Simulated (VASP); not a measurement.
**A VASP study of CmAs (PBEsol + U): structure first, properties next**

What structure does CmAs take at this level, and what are its properties? The steps: full relaxation (PBEsol + U), single point with fields (PBEsol + U), band structure (PBEsol + U), density of states (PBEsol + U), bands along the symmetry lines (HSE06 + U), bands along the symmetry lines (PBEsol + U + SOC) and core-level energies (PBEsol + U). The start is a cell from a database of measured crystal structures.

Calculated with VASP 6.6.1; PBEsol, DFT+U (Cm f 7 eV), spin-polarised from a ferromagnetic start (one magnetic atom a cell); plane waves and PAW (Cm, As), in the first sound run; inputs show where later runs differ.

**1. The structure**

Before any relaxation, the start is as follows. Symmetry: Fm-3m, No. 225, cubic system. Conventional cell: a = 5.901 Å, b = 5.901 Å, c = 5.901 Å, α = 90.00°, β = 90.00°, γ = 90.00°. Nearest to Cm lie 6 As at 2.95 Å. Nearest to As lie 6 Cm at 2.95 Å. Farther neighbours are not listed.

Structure file:

```xyz
2
Lattice="0.0000 2.9505 2.9505 2.9505 0.0000 2.9505 2.9505 2.9505 0.0000" Properties=species:S:1:pos:R:3 pbc="T T T"
Cm    2.9505    2.9505    2.9505
As    0.0000    0.0000    0.0000
```

**2. Full relaxation (PBEsol + U)**

The start need not lie at this functional's minimum. ISIF = 3 frees volume, shape and positions, and EDIFFG sets the threshold on forces and stress at which the search stops. PBEsol restores the gradient expansion of exchange and is tuned for the cells of solids. A Hubbard U penalises fractional filling of the localised shell, which semilocal functionals favour.

File INCAR:

```
SYSTEM = CmAs
PREC = Accurate
ENCUT = 400
EDIFF = 1E-06
NELM = 100
ISMEAR = -1
SIGMA = 0.05
LREAL = .FALSE.
ALGO = Normal
GGA = PS
ISPIN = 2
MAGMOM = 7 0
LDAU = .TRUE.
LDAUTYPE = 2
LDAUL = 3 -1
LDAUU = 7 0
LDAUJ = 0 0
LDAUPRINT = 1
LASPH = .TRUE.
LMAXMIX = 6
LORBIT = 11
LWAVE = .FALSE.
LCHARG = .FALSE.
IBRION = 2
NSW = 60
ISIF = 3
EDIFFG = -0.01
```

File POSCAR:

```
CmAs
1.0
    0.0000000000      2.9505000000      2.9505000000
    2.9505000000      0.0000000000      2.9505000000
    2.9505000000      2.9505000000      0.0000000000
Cm As
1 1
Direct
    0.5000000000      0.5000000000      0.5000000000
    0.0000000000      0.0000000000      0.0000000000
```

File KPOINTS:

```
Automatic mesh
0
Gamma
6 6 6
0 0 0
```

PAW data sets: Cm and As (PBE family, release 64).

Launch:

```bash
$ mpirun -np 1 vasp_std
```

The program printed:

```text
[banner, memory and clock lines left out]
running    1 mpi-ranks, on    1 nodes
 distrk:  each k-point on    1 cores,    1 groups
 distr:  one band on    1 cores,    1 groups

 POSCAR found type information on POSCAR CmAs
 POSCAR found :  2 types and       2 ions
|                                                                             |
|               ----> ADVICE to this user running VASP <----                  |
|                                                                             |
|     You enforced a specific xc type in the INCAR file but a different       |
|     [... a line on the potential file left out ...]
|     I HOPE YOU KNOW WHAT YOU ARE DOING!                                     |
|                                                                             |

 LDA part: xc-table for (Slater+PW92), standard interpolation
 POSCAR, INCAR and KPOINTS ok, starting setup
 FFT: planning ... GRIDC
 FFT: planning ... GRID_SOFT
 FFT: planning ... GRID
 WAVECAR not read
 entering main loop
       N       E                     dE             d eps       ncg     rms          rms(c)
DAV:   1     0.148791493190E+03    0.14879E+03   -0.94069E+03  1232   0.125E+03
DAV:   2     0.245144213903E+01   -0.14634E+03   -0.13854E+03  1448   0.254E+02
DAV:   3    -0.185598484706E+02   -0.21011E+02   -0.20302E+02  1390   0.959E+01
DAV:   4    -0.202501930362E+02   -0.16903E+01   -0.16821E+01  2119   0.218E+01
DAV:   5    -0.202671776748E+02   -0.16985E-01   -0.16975E-01  1500   0.207E+00    0.330E+01
DAV:   6    -0.244741748946E+02   -0.42070E+01   -0.18068E+01  1550   0.507E+01    0.285E+01
DAV:   7    -0.253060721466E+02   -0.83190E+00   -0.14251E+00  1719   0.954E+00    0.142E+01
DAV:   8    -0.244532885133E+02    0.85278E+00   -0.11312E+00  1654   0.122E+01    0.110E+01
DAV:   9    -0.251238762201E+02   -0.67059E+00   -0.17439E-01  1744   0.318E+00    0.645E+00
DAV:  10    -0.252185164258E+02   -0.94640E-01   -0.38805E-02  1967   0.154E+00    0.217E+00
DAV:  11    -0.252077335860E+02    0.10783E-01   -0.23726E-02  1724   0.136E+00    0.104E+00
DAV:  12    -0.252148802000E+02   -0.71466E-02   -0.37413E-03  1733   0.720E-01    0.214E-01
DAV:  13    -0.252151832935E+02   -0.30309E-03   -0.64952E-04  1647   0.189E-01    0.155E-01
DAV:  14    -0.252152164167E+02   -0.33123E-04   -0.13502E-04  1803   0.102E-01    0.421E-02
DAV:  15    -0.252152195609E+02   -0.31442E-05   -0.15989E-05  2067   0.277E-02    0.461E-02
DAV:  16    -0.252152195675E+02   -0.65597E-08   -0.22412E-06  1309   0.138E-02
   1 F= -.25215220E+02 E0= -.25213652E+02  d E =-.252152E+02  mag=     7.0033
 curvature:   0.00 expect dE= 0.000E+00 dE for cont linesearch  0.000E+00
 trial: gam= 0.00000 g(F)=  0.147E-64 g(S)=  0.396E-03 ort = 0.000E+00 (trialstep = 0.100E+01)
 search vector abs. value=  0.396E-03
 bond charge predicted
       N       E                     dE             d eps       ncg     rms          rms(c)
DAV:   1    -0.252296603265E+02   -0.14441E-01   -0.20962E-01  2051   0.334E+00    0.142E+00
DAV:   2    -0.252149162334E+02    0.14744E-01   -0.42343E-02  1988   0.185E+00    0.378E-01
DAV:   3    -0.252141057458E+02    0.81049E-03   -0.10254E-02  2132   0.560E-01    0.249E-01
DAV:   4    -0.252145014857E+02   -0.39574E-03   -0.11795E-03  2106   0.234E-01    0.136E-01
DAV:   5    -0.252147225252E+02   -0.22104E-03   -0.24278E-04  2089   0.660E-02    0.123E-01
DAV:   6    -0.252149874588E+02   -0.26493E-03   -0.15296E-04  2142   0.788E-02    0.815E-02
DAV:   7    -0.252152280746E+02   -0.24062E-03   -0.47075E-04  2217   0.133E-01    0.427E-02
DAV:   8    -0.252152434870E+02   -0.15412E-04   -0.38426E-05  2081   0.354E-02    0.228E-02
DAV:   9    -0.252152427785E+02    0.70846E-06   -0.37730E-06  1493   0.152E-02
   2 F= -.25215243E+02 E0= -.25213669E+02  d E =-.232110E-04  mag=     7.0023
 trial-energy change:   -0.000023  1 .order   -0.000041   -0.000396    0.000313
 step:   0.5201(harm=  0.5580)  dis= 0.00000  next Energy=   -25.215320 (dE=-0.100E-03)
 bond charge predicted
       N       E                     dE             d eps       ncg     rms          rms(c)
DAV:   1    -0.252187053903E+02   -0.34619E-02   -0.48680E-02  2072   0.161E+00    0.655E-01
DAV:   2    -0.252152298716E+02    0.34755E-02   -0.10243E-02  2009   0.891E-01    0.173E-01
DAV:   3    -0.252150544942E+02    0.17538E-03   -0.24611E-03  2118   0.273E-01    0.133E-01
DAV:   4    -0.252151421239E+02   -0.87630E-04   -0.23559E-04  2035   0.108E-01    0.670E-02
DAV:   5    -0.252151970169E+02   -0.54893E-04   -0.55636E-05  2165   0.339E-02    0.626E-02
DAV:   6    -0.252152639491E+02   -0.66932E-04   -0.41262E-05  2088   0.436E-02    0.387E-02
DAV:   7    -0.252153178367E+02   -0.53888E-04   -0.11706E-04  2243   0.653E-02    0.181E-02
DAV:   8    -0.252153200385E+02   -0.22019E-05   -0.64450E-06  1626   0.140E-02    0.753E-03
DAV:   9    -0.252153206564E+02   -0.61790E-06   -0.81325E-07  1039   0.657E-03
   3 F= -.25215321E+02 E0= -.25213751E+02  d E =-.101089E-03  mag=     7.0028
 curvature:  -0.28 expect dE=-0.901E-08 dE for cont linesearch -0.901E-08
 trial: gam= 0.00000 g(F)=  0.477E-60 g(S)=  0.325E-07 ort =-0.359E-05 (trialstep = 0.904E+00)
 search vector abs. value=  0.326E-07
 reached required accuracy - stopping structural energy minimisation
```

Run time: 92 s. Hardware: 1 MPI rank of Intel Xeon Platinum 8375C at 2.90GHz (Ice Lake), shared host; peak memory 0.19 GiB.

The logs omit lines about the potential files and the build; timing stands in the text.

Parts of OUTCAR (step 2):

```text
ion  position               nearest neighbor table
   1  0.500  0.500  0.500-   2 2.95   2 2.95   2 2.95   2 2.95   2 2.95   2 2.95
   2  0.000  0.000  0.000-   1 2.95   1 2.95   1 2.95   1 2.95   1 2.95   1 2.95

  LATTYP: Found a face centered cubic cell.
 ALAT       =     5.9010000000

 Subroutine GETGRP returns: Found 48 space group operations
 (whereof 48 operations were pure point group operations)

The static configuration has the point symmetry O_h .

 Found     16 irreducible k-points:

   k-points           NKPTS =     16   k-points in BZ     NKDIM =     16   number of bands    NBANDS=     19

   dimension x,y,z NGX =    28 NGY =   28 NGZ =   28
   dimension x,y,z NGXF=    56 NGYF=   56 NGZF=   56

   ENCUT  =  400.0 eV  29.40 Ry    5.42 a.u.   6.80  6.80  6.80*2*pi/ulx,y,z

   NELECT =      23.0000    total number of electrons

 k-points in reciprocal lattice and weights: Automatic mesh
   0.00000000  0.00000000  0.00000000       0.005
   0.16666667  0.00000000  0.00000000       0.037
   0.33333333  0.00000000  0.00000000       0.037
   0.50000000  0.00000000  0.00000000       0.019
   0.16666667  0.16666667  0.00000000       0.028
   0.33333333  0.16666667  0.00000000       0.111
   0.50000000  0.16666667  0.00000000       0.111
  -0.33333333  0.16666667  0.00000000       0.111
  -0.16666667  0.16666667  0.00000000       0.056
[...]
-0.33333333  0.33333333  0.16666667       0.111
  -0.33333333  0.50000000  0.16666667       0.056

atom =   1  type =  1  l = 3

 onsite density matrix

spin component  1

  0.9953  0.0000  0.0004 -0.0000  0.0000  0.0000  0.0000
  0.0000  0.9943  0.0000  0.0000 -0.0000 -0.0000 -0.0000
  0.0004  0.0000  0.9951 -0.0000 -0.0000 -0.0000  0.0000
 -0.0000  0.0000 -0.0000  0.9957 -0.0000  0.0000  0.0000
  0.0000 -0.0000 -0.0000 -0.0000  0.9951  0.0000 -0.0004
  0.0000 -0.0000 -0.0000  0.0000  0.0000  0.9947 -0.0000
  0.0000 -0.0000  0.0000  0.0000 -0.0004 -0.0000  0.9953

spin component  2

  0.0086  0.0000  0.0034  0.0000 -0.0000 -0.0000 -0.0000
  0.0000  0.0005 -0.0000 -0.0000  0.0000  0.0000  0.0000
  0.0034 -0.0000  0.0068  0.0000  0.0000  0.0000 -0.0000
  0.0000 -0.0000  0.0000  0.0112  0.0000 -0.0000  0.0000
 -0.0000  0.0000  0.0000  0.0000  0.0068 -0.0000 -0.0034
 -0.0000  0.0000  0.0000 -0.0000 -0.0000  0.0042  0.0000
 -0.0000  0.0000 -0.0000  0.0000 -0.0034  0.0000  0.0086

 occupancies and eigenvectors

  o =  0.0005  v =  0.0000  0.0000  0.0000  0.0000  0.0000  0.0000  0.0000  0.0000 -1.0000 -0.0000  0.0000  0.0000  0.0000  0.0000      0.0000  0.0000  0.0000  0.0000  0.0000  0.0000  0.0000  0.0000  0.0000  0.0000  0.0000  0.0000  0.0000  0.0000
  o =  0.0042  v =  0.0000  0.0000  0.0000  0.0000  0.0000  0.0000  0.0000  0.6124  0.0000 -0.7906 -0.0000 -0.0011  0.0013 -0.0008      0.0000  0.0000  0.0000  0.0000  0.0000  0.0000  0.0000  0.0000  0.0000  0.0000  0.0000  0.0000  0.0000  0.0000
  o =  0.0042  v =  0.0000  0.0000  0.0000  0.0000  0.0000  0.0000  0.0000  0.0008  0.0000 -0.0011 -0.0000  0.7906  0.0040  0.6124      0.0000  0.0000  0.0000  0.0000  0.0000  0.0000  0.0000  0.0000  0.0000  0.0000  0.0000  0.0000  0.0000  0.0000
  o =  0.0042  v =  0.0000  0.0000  0.0000  0.0000  0.0000  0.0000  0.0000  0.0008 -0.0000 -0.0011 -0.0000  0.0032 -1.0000  0.0025      0.0000  0.0000  0.0000  0.0000  0.0000  0.0000  0.0000  0.0000  0.0000  0.0000  0.0000  0.0000  0.0000  0.0000
  o =  0.0112  v =  0.0000  0.0000  0.0000  0.0000  0.0000  0.0000  0.0000  0.0000 -0.0000  0.0000 -1.0000  0.0018  0.0000 -0.0023      0.0000  0.0000  0.0000  0.0000  0.0000  0.0000  0.0000  0.0000  0.0000  0.0000  0.0000  0.0000  0.0000  0.0000
  o =  0.0112  v =  0.0000  0.0000  0.0000  0.0000  0.0000  0.0000  0.0000  0.7906 -0.0000  0.6124  0.0000  0.0000  0.0000 -0.0000      0.0000  0.0000  0.0000  0.0000  0.0000  0.0000  0.0000  0.0000  0.0000  0.0000  0.0000  0.0000  0.0000  0.0000
  o =  0.0112  v =  0.0000  0.0000  0.0000  0.0000  0.0000  0.0000  0.0000 -0.0000  0.0000  0.0000  0.0029  0.6124 -0.0000 -0.7906      0.0000  0.0000  0.0000  0.0000  0.0000  0.0000  0.0000  0.0000  0.0000  0.0000  0.0000  0.0000  0.0000  0.0000
  o =  0.9943  v =  0.0000 -1.0000 -0.0000 -0.0000 -0.0000 -0.0000 -0.0000  0.0000  0.0000  0.0000  0.0000  0.0000  0.0000  0.0000      0.0000  0.0000  0.0000  0.0000  0.0000  0.0000  0.0000  0.0000  0.0000  0.0000  0.0000  0.0000  0.0000  0.0000
  o =  0.9947  v = -0.0003 -0.0000  0.0004 -0.0000  0.6377  0.5911  0.4939  0.0000  0.0000  0.0000  0.0000  0.0000  0.0000  0.0000      0.0000  0.0000  0.0000  0.0000  0.0000  0.0000  0.0000  0.0000  0.0000  0.0000  0.0000  0.0000  0.0000  0.0000
  o =  0.9947  v =  0.0019  0.0000 -0.0024  0.0000  0.4673 -0.8066  0.3620  0.0000  0.0000  0.0000  0.0000  0.0000  0.0000  0.0000      0.0000  0.0000  0.0000  0.0000  0.0000  0.0000  0.0000  0.0000  0.0000  0.0000  0.0000  0.0000  0.0000  0.0000
  o =  0.9947  v = -0.6124 -0.0000  0.7906 -0.0000  0.0011 -0.0028  0.0009  0.0000  0.0000  0.0000  0.0000  0.0000  0.0000  0.0000      0.0000  0.0000  0.0000  0.0000  0.0000  0.0000  0.0000  0.0000  0.0000  0.0000  0.0000  0.0000  0.0000  0.0000
  o =  0.9957  v =  0.0000 -0.0000 -0.0000  0.0422  0.6118 -0.0000 -0.7899  0.0000  0.0000  0.0000  0.0000  0.0000  0.0000  0.0000      0.0000  0.0000  0.0000  0.0000  0.0000  0.0000  0.0000  0.0000  0.0000  0.0000  0.0000  0.0000  0.0000  0.0000
  o =  0.9957  v =  0.7906 -0.0000  0.6124 -0.0000  0.0000 -0.0000  0.0000  0.0000  0.0000  0.0000  0.0000  0.0000  0.0000  0.0000      0.0000  0.0000  0.0000  0.0000  0.0000  0.0000  0.0000  0.0000  0.0000  0.0000  0.0000  0.0000  0.0000  0.0000
  o =  0.9957  v = -0.0000  0.0000 -0.0000 -0.9991  0.0258 -0.0000 -0.0334  0.0000  0.0000  0.0000  0.0000  0.0000  0.0000  0.0000      0.0000  0.0000  0.0000  0.0000  0.0000  0.0000  0.0000  0.0000  0.0000  0.0000  0.0000  0.0000  0.0000  0.0000

 average (electrostatic) potential at core
       1 -86.9471       2 -45.9458

 E-fermi :   7.1612

 spin component 1
 k-point     1 :       0.0000    0.0000    0.0000
  band No.  band energies     occupation
    ...
      8       1.0807      1.00000
      9       1.2109      1.00000
     10       1.3653      1.00000
     11       1.3653      1.00000
     12       1.3653      1.00000
     13       8.1295      0.00000
     14       8.1295      0.00000
     15       8.1295      0.00000
     16       8.3384      0.00000
     17       8.3384      0.00000
    ...

 k-point     2 :       0.1667    0.0000    0.0000
  band No.  band energies     occupation
    ...
     11       1.3329      1.00000
     12       1.3668      1.00000
     13       5.8633      1.00000
     14       6.6614      0.99995
     15       6.6614      0.99995
     16       8.8490      0.00000
     17       8.9161      0.00000
     18       8.9161      0.00000
     19      11.2636      0.00000

 k-point     3 :       0.3333    0.0000    0.0000
  band No.  band energies     occupation
    ...
     11       1.2828      1.00000
     12       1.3698      1.00000
     13       3.6649      1.00000
     14       5.4355      1.00000
     15       5.4355      1.00000
     16       9.5772      0.00000
     17      10.1525      0.00000
     18      10.1525      0.00000
     19      13.4731      0.00000

 k-point     4 :       0.5000    0.0000    0.0000
  band No.  band energies     occupation
    ...
     11       1.3714      1.00000
     12       1.4667      1.00000
     13       2.5102      1.00000
     14       4.9905      1.00000
     15       4.9905      1.00000
     16      11.1579      0.00000
     17      11.1579      0.00000
     18      11.2385      0.00000
     19      11.2392      0.00000

 k-point     5 :       0.1667    0.1667    0.0000
  band No.  band energies     occupation
    ...
     11       1.3379      1.00000
     12       1.3379      1.00000
     13       5.2394      1.00000
     14       7.1367      0.62024
     15       7.1367      0.62024
     16       7.6884      0.00003
     17       9.6378      0.00000
     18      10.0723      0.00000
     19      10.2017      0.00000

 k-point     6 :       0.3333    0.1667    0.0000
  band No.  band energies     occupation
    ...
     11       1.3005      1.00000
     12       1.3389      1.00000
     13       4.0843      1.00000
     14       5.7997      1.00000
     15       6.2566      1.00000
     16       8.2094      0.00000
     17      10.4935      0.00000
     18      10.5573      0.00000
     19      11.9922      0.00000

  Total        0.0006704      0.0006704      0.0006704     -0.0000000      0.0000000      0.0000000
  in kB        0.0209672      0.0209672      0.0209672     -0.0000000      0.0000000      0.0000000
  external PRESSURE =       0.0209672 kB  Pullay stress =       0.0000000 kB

  energy-cutoff  :      400.00
  volume of cell :       51.23
      direct lattice vectors                 reciprocal lattice vectors
     0.000000000  2.947762576  2.947762576    -0.169620174  0.169620174  0.169620174
     2.947762576 -0.000000000  2.947762576     0.169620174 -0.169620174  0.169620174
     2.947762576  2.947762576  0.000000000     0.169620174  0.169620174 -0.169620174

 POSITION                                       TOTAL-FORCE (eV/Angst)
 -----------------------------------------------------------------------------------
      2.94776      2.94776      2.94776        -0.000000     -0.000000      0.000000
      0.00000      0.00000      0.00000         0.000000      0.000000     -0.000000
 -----------------------------------------------------------------------------------
    total drift:                                0.000000      0.000000      0.000000

  FREE ENERGIE OF THE ION-ELECTRON SYSTEM (eV)
  ---------------------------------------------------
  free  energy   TOTEN  =       -25.2153206564 eV

  energy  without entropy=      -25.2121805584  energy(sigma->0) =      -25.21375061

 reached required accuracy - stopping structural energy minimisation

 total charge
# of ion       s       p       d       f       tot
--------------------------------------------------
    1        2.157   6.238   0.759   6.994  16.149
    2        1.211   1.646   0.017   0.000   2.874
--------------------------------------------------
tot          3.369   7.884   0.776   6.994  19.023

 magnetization (x)
# of ion       s       p       d       f       tot
--------------------------------------------------
    1        0.017  -0.103   0.128   6.903   6.945
    2       -0.013  -0.099   0.005   0.000  -0.107
--------------------------------------------------
tot          0.005  -0.203   0.132   6.903   6.838

[... 6 further parts left out ...]
```

CONTCAR:

```
CmAs
   1.00000000000000
     0.0000000000000000    2.9477625755290537    2.9477625755290537
     2.9477625755290537   -0.0000000000000000    2.9477625755290537
     2.9477625755290537    2.9477625755290537    0.0000000000000000
  Cm              As
     1     1
Direct
     0.5000000000000000    0.5000000000000000    0.5000000000000000
     0.0000000000000000    0.0000000000000000    0.0000000000000000
```

The cell holds one magnetic atom, so no antiferromagnetic order fits into it. The k-mesh is coarse for a metal. The PAW data sets were made with PBE, which is usual practice but a small mismatch for other functionals. The run keeps the 48 symmetry operations of its start, so it cannot find a distortion of lower symmetry.

Little changed from the start: no atom moved by 0.005 Å and no cell edge by 0.1 %.

Numbers from this step:

```
electrons                                         : 23
bands                                             : 19
irreducible k-points                              : 16
symmetry operations                               : 48
free energy (TOTEN)                               : -25.22 eV
energy at zero smearing                           : -25.21 eV
Fermi energy                                      : 7.161 eV
pressure                                          : 0.002097 GPa
moment of the cell, from the last line of the log : 7.003 μB
metallic                                          : yes
SCF cycles over all ionic steps                   : 34
```

Spin moment in the PAW sphere by atom:

| atom | spin moment in the PAW sphere (μB) |
| --- | --- |
| Cm1 | 6.95 |
| As2 | -0.11 |

It ends with forces that vanish by symmetry and a pressure of 0.00 GPa. The volume lies -0.3 % from that of the database's start, which holds the thermal and zero-point expansion of its experiment.

(Continued in part 2 of 5.)

[Lines on the potential files, build, host, timing and source positions are cut from VASP's logs without a mark.]

[Logs are printed without paths, hosts, clocks, repeated set-up lines and the standing remarks that a program may print on its own settings, such as how far it seeks lower states.]

[Hosts, paths, dates, database ids (printed as entryN), source tags and the programs' standing remarks are cut or masked in the printed files.]

[A measured line is paired with the nearest computed mode of its activity, which favours agreement.]

[In band tables of VASP the shares of atoms and orbitals are scaled to a sum of 1 inside the atoms' spheres.]
